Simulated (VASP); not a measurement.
Computed with PBE GGA, VASP's PBE PAW potentials (set 64) (plane waves; VASP).

A VASP calculation is set up with these files.

### KPOINTS
```
Regular mesh
0
gamma
 7 7 7
```

**INCAR**
```
ALGO  =  Normal
EDIFF  =  1E-6
ENCUT  =  400
GGA  =  PE
ISIF  =  2
ISMEAR  =  0
LASPH  =  .TRUE.
LCHARG  =  .FALSE.
LMAXMIX  =  4
LREAL  =  .FALSE.
LWAVE  =  .FALSE.
NELM  =  100
PREC  =  Accurate
SIGMA  =  0.05
SYSTEM  =  Ge
```

**POSCAR**
```
Ge
1.0
  0.0000000000   2.8290000000   2.8290000000
  2.8290000000   0.0000000000   2.8290000000
  2.8290000000   2.8290000000   0.0000000000
Ge
2
direct
  0.0000000000   0.0000000000   0.0000000000
  0.2500000000   0.2500000000   0.2500000000
```

POTCAR, in this order: Ge_d (PBE.64 set). Program: vasp_std.

### Question
What does the run give for the energy per atom (σ→0), pressure, band gap (on the k-mesh)?

### Answer

```
Item                                                        Result
------------------------  ----------------------------------------
energy per atom (σ→0)                               -4.494 eV/atom
band gap (on the k-mesh)  none (metal, semimetal or under 0.01 eV)
pressure                                                 32.0 kbar
```

OSZICAR:
```
...
DAV:   6    -0.901936656861E+01    0.56184E-01   -0.22762E-02   780   0.158E+00    0.193E+00
DAV:   7    -0.898644337618E+01    0.32923E-01   -0.59008E-02   762   0.233E+00    0.159E-01
DAV:   8    -0.898825784438E+01   -0.18145E-02   -0.68387E-03   828   0.122E+00    0.633E-02
DAV:   9    -0.898826500605E+01   -0.71617E-05   -0.23272E-04   940   0.291E-01    0.183E-02
DAV:  10    -0.898828721056E+01   -0.22205E-04   -0.98512E-05   802   0.166E-01    0.700E-03
DAV:  11    -0.898828835351E+01   -0.11429E-05   -0.11315E-05   894   0.643E-02    0.146E-03
DAV:  12    -0.898828857179E+01   -0.21828E-06   -0.43349E-07   490   0.969E-03
   1 F= -.89882886E+01 E0= -.89881701E+01  d E =-.237008E-03
```

The compound is Ge in the diamond structure. The cell was not relaxed at this level.
